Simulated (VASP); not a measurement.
Input:

```
CELL_PARAMETERS angstrom
      0.00000     2.81955     2.81955
      2.81955     0.00000     2.81955
      2.81955     2.81955     0.00000
ATOMIC_POSITIONS crystal
  Mn 0.00000 0.00000 0.00000
  S  0.25000 0.25000 0.25000
```
Starting moments (μB, in the order of the record's atoms Mn S): 4.5 0.1.

Level of theory: r2SCAN meta-GGA, VASP's PBE PAW potentials (set 64) (plane waves; VASP 6.6.1). Run with 400 eV cut-off, 9×9×9 Γ-centred mesh, tetrahedra with Blöchl corrections, potentials Mn_pv S.

**Question.** The job: MnS (relaxed from the zinc blende structure, space group F-43m), 2 atoms, r2SCAN, static run that also computes bands along a high-symmetry path (six segments of 10 k-points), 400 eV, 9×9×9 Γ-centred mesh. Roughly how much core time does it take on a busy server core?

**Answer.** About 8 core-minutes (one run on a shared machine, a rough figure). It had 35 irreducible k-points on the mesh besides those of the band path, 15 bands, up to 869 plane waves and 19 electronic steps.

The structure was generated: MnS was put into the zinc blende type (F-43m), which need not be its known phase. It was relaxed first.
